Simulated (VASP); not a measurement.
Calculation: PBE GGA, VASP's PBE PAW potentials (set 64) (plane waves; VASP 6.6.1).

The input files of a VASP run:

**KPOINTS**
```
Automatic mesh
0
Gamma
6 6 6
0 0 0
```

POSCAR:
```
KF
1
    0.0000000000     2.7285000000     2.7285000000
    2.7285000000     0.0000000000     2.7285000000
    2.7285000000     2.7285000000     0.0000000000
K F
1 1
Direct
 -0.0128275609   0.0128275609   0.0311526480
  0.5000000000   0.5000000000   0.5000000000
```

**INCAR**
```
ALGO  =  Normal
EDIFF  =  1E-6
EDIFFG  =  -0.01
ENCUT  =  520
GGA  =  PE
IBRION  =  2
ISIF  =  2
ISMEAR  =  0
LASPH  =  T
LCHARG  =  F
LREAL  =  F
LWAVE  =  F
NELM  =  100
NSW  =  40
PREC  =  Accurate
SIGMA  =  0.05
SYSTEM  =  KF
```

POTCAR, in this order: K_sv F (PBE.64 set). Program: vasp_std.

Output

**OUTCAR**
```
 ion  position               nearest neighbor table
   1  0.987  0.013  0.031-   2 2.61   2 2.68   2 2.73   2 2.73   2 2.78   2 2.85
   2  0.500  0.500  0.500-   1 2.61   1 2.68   1 2.73   1 2.73   1 2.78   1 2.85
  LATTYP: Found a face centered cubic cell.
 ALAT       =     5.4570000000
 Subroutine PRICEL returns:
 Original cell was already a primitive cell.
 Subroutine GETGRP returns: Found  2 space group operations
The static configuration has the point symmetry C_1h.
The dynamic configuration has the point symmetry C_1h.
 Subroutine INISYM returns: Found  2 space group operations
 Subroutine IBZKPT returns following result:
 Found     68 irreducible k-points:

 Following reciprocal coordinates:
            Coordinates               Weight
  0.000000  0.000000  0.000000      1.000000
  0.166667  0.000000  0.000000      4.000000
  0.000000  0.000000  0.166667      4.000000
  0.333333  0.000000  0.000000      4.000000
  0.000000  0.000000  0.333333      4.000000
  0.500000  0.000000  0.000000      2.000000
  0.000000  0.000000  0.500000      2.000000
  0.166667  0.166667  0.000000      2.000000
  0.000000  0.166667  0.166667      2.000000
  0.166667  0.000000  0.166667      2.000000
  0.333333  0.166667  0.000000      4.000000
  0.000000  0.333333  0.166667      4.000000
  0.166667  0.000000  0.333333      4.000000
  0.166667  0.166667 -0.166667      4.000000
  0.000000  0.166667  0.333333      4.000000
 -0.166667  0.166667 -0.166667      4.000000
  0.500000  0.166667  0.000000      4.000000
  0.000000  0.500000  0.166667      4.000000
  0.166667  0.000000  0.500000      4.000000
  0.166667  0.166667 -0.333333      4.000000
  0.000000  0.166667  0.500000      4.000000
 -0.166667  0.333333 -0.166667      4.000000
 -0.333333  0.166667  0.000000      4.000000
  0.000000 -0.333333  0.166667      4.000000
...
```

### OSZICAR
```
       N       E                     dE             d eps       ncg     rms          rms(c)
DAV:   1     0.108755833686E+03    0.10876E+03   -0.81807E+03  1632   0.126E+03
DAV:   2    -0.457423239979E+01   -0.11333E+03   -0.10444E+03  2088   0.323E+02
DAV:   3    -0.938905291369E+01   -0.48148E+01   -0.47916E+01  2116   0.625E+01
DAV:   4    -0.957459129441E+01   -0.18554E+00   -0.18545E+00  2504   0.104E+01
DAV:   5    -0.957659802072E+01   -0.20067E-02   -0.20067E-02  2100   0.111E+00    0.628E+00
DAV:   6    -0.831845006615E+01    0.12581E+01   -0.44694E+00  1844   0.179E+01    0.356E+00
DAV:   7    -0.829030873380E+01    0.28141E-01   -0.12936E-01  2296   0.314E+00    0.214E+00
DAV:   8    -0.828597639657E+01    0.43323E-02   -0.57889E-02  1788   0.281E+00    0.209E-01
DAV:   9    -0.828779296238E+01   -0.18166E-02   -0.63180E-03  2268   0.650E-01    0.120E-01
DAV:  10    -0.828838535565E+01   -0.59239E-03   -0.93392E-04  1884   0.303E-01    0.603E-02
DAV:  11    -0.828851268925E+01   -0.12733E-03   -0.37843E-04  1868   0.155E-01    0.210E-02
DAV:  12    -0.828850311600E+01    0.95733E-05   -0.67076E-05  2116   0.673E-02    0.667E-03
DAV:  13    -0.828850294876E+01    0.16725E-06   -0.49177E-06  1884   0.218E-02
   1 F= -.82885029E+01 E0= -.82885029E+01  d E =-.828850E+01
       N       E                     dE             d eps       ncg     rms          rms(c)
DAV:   1    -0.828978229912E+01   -0.12792E-02   -0.57558E-01  1648   0.746E+00    0.952E-02
DAV:   2    -0.829094084200E+01   -0.11585E-02   -0.12398E-02  2012   0.118E+00    0.432E-02
DAV:   3    -0.829092195048E+01    0.18892E-04   -0.15475E-04  2536   0.104E-01    0.287E-02
DAV:   4    -0.829090404502E+01    0.17905E-04   -0.45109E-05  2008   0.913E-02    0.690E-03
DAV:   5    -0.829090539004E+01   -0.13450E-05   -0.12593E-05  1976   0.335E-02    0.438E-03
DAV:   6    -0.829090524778E+01    0.14226E-06   -0.85304E-07  1132   0.116E-02
   2 F= -.82909052E+01 E0= -.82909052E+01  d E =-.240230E-02
       N       E                     dE             d eps       ncg     rms          rms(c)
DAV:   1    -0.828603354034E+01    0.48718E-02   -0.51822E+00  1632   0.224E+01    0.286E-01
DAV:   2    -0.829649115276E+01   -0.10458E-01   -0.11209E-01  2016   0.354E+00    0.131E-01
DAV:   3    -0.829630737398E+01    0.18378E-03   -0.14219E-03  2532   0.319E-01    0.844E-02
DAV:   4    -0.829614708120E+01    0.16029E-03   -0.34976E-04  1996   0.252E-01    0.248E-02
DAV:   5    -0.829615424281E+01   -0.71616E-05   -0.11449E-04  1964   0.110E-01    0.125E-02
DAV:   6    -0.829615358996E+01    0.65285E-06   -0.12906E-05  1952   0.398E-02    0.558E-03
DAV:   7    -0.829615372213E+01   -0.13217E-06   -0.97063E-07  1176   0.111E-02
   3 F= -.82961537E+01 E0= -.82961537E+01  d E =-.765077E-02
       N       E                     dE             d eps       ncg     rms          rms(c)
DAV:   1    -0.825761814904E+01    0.38535E-01   -0.20752E+01  1632   0.447E+01    0.576E-01
DAV:   2    -0.829997556144E+01   -0.42357E-01   -0.45558E-01  2016   0.711E+00    0.282E-01
DAV:   3    -0.829904873665E+01    0.92682E-03   -0.59717E-03  2516   0.666E-01    0.171E-01
DAV:   4    -0.829839753483E+01    0.65120E-03   -0.12045E-03  1972   0.451E-01    0.618E-02
DAV:   5    -0.829837785234E+01    0.19682E-04   -0.49440E-04  1964   0.261E-01    0.229E-02
DAV:   6    -0.829838082313E+01   -0.29708E-05   -0.79181E-05  1944   0.885E-02    0.126E-02
DAV:   7    -0.829838092480E+01   -0.10167E-06   -0.35893E-06  1984   0.215E-02
   4 F= -.82983809E+01 E0= -.82983809E+01  d E =-.987798E-02
       N       E                     dE             d eps       ncg     rms          rms(c)
DAV:   1    -0.829542294476E+01    0.29579E-02   -0.17512E+00  1632   0.130E+01    0.164E-01
DAV:   2    -0.829894303697E+01   -0.35201E-02   -0.37644E-02  2012   0.205E+00    0.712E-02
DAV:   3    -0.829888439539E+01    0.58642E-04   -0.46769E-04  2520   0.181E-01    0.465E-02
DAV:   4    -0.829882986391E+01    0.54531E-04   -0.13093E-04  1952   0.155E-01    0.117E-02
DAV:   5    -0.829883341647E+01   -0.35526E-05   -0.38059E-05  1976   0.594E-02    0.750E-03
DAV:   6    -0.829883301288E+01    0.40359E-06   -0.31182E-06  1796   0.209E-02
   5 F= -.82988330E+01 E0= -.82988330E+01  d E =-.103301E-01
```

### OUTCAR
```
------------------------ aborting loop because EDIFF is reached ----------------------------------------
  FORCE on cell =-STRESS in cart. coord.  units (eV):
  Direction    XX          YY          ZZ          XY          YZ          ZX
  --------------------------------------------------------------------------------------
  Total       -0.1418305     -0.1416566     -0.1417533      0.0001894      0.0000000      0.0000000
  in kB       -5.5934337     -5.5865741     -5.5903866      0.0074680      0.0000000      0.0000000
  external PRESSURE =      -5.5901315 kB  Pullay stress =       0.0000000 kB
  volume of cell :       40.63
      direct lattice vectors                 reciprocal lattice vectors
     0.000000000  2.728500000  2.728500000    -0.183250870  0.183250870  0.183250870
     2.728500000  0.000000000  2.728500000     0.183250870 -0.183250870  0.183250870
     2.728500000  2.728500000  0.000000000     0.183250870  0.183250870 -0.183250870
  FREE ENERGIE OF THE ION-ELECTRON SYSTEM (eV)
  ---------------------------------------------------
  free  energy   TOTEN  =        -8.2988330129 eV

  energy  without entropy=       -8.2988330129  energy(sigma->0) =       -8.29883301

 reached required accuracy - stopping structural energy minimisation
```
(Selected blocks of OUTCAR.)

### CONTCAR
```
KF
   1.00000000000000
     0.0000000000000000    2.7284999999999999    2.7284999999999999
     2.7284999999999999    0.0000000000000000    2.7284999999999999
     2.7284999999999999    2.7284999999999999    0.0000000000000000
  K               F
     1     1
Direct
     0.9940512884336268    0.0059487115663733    0.0157700453734534
     0.4931211506663733    0.5068788493336267    0.5153826026265493
```

The compound is KF in the rock salt structure. In the starting cell atoms are displaced from their ideal sites. This run relaxes the ions in a fixed cell. Symmetry was kept, so distortions that lower it aren't found.
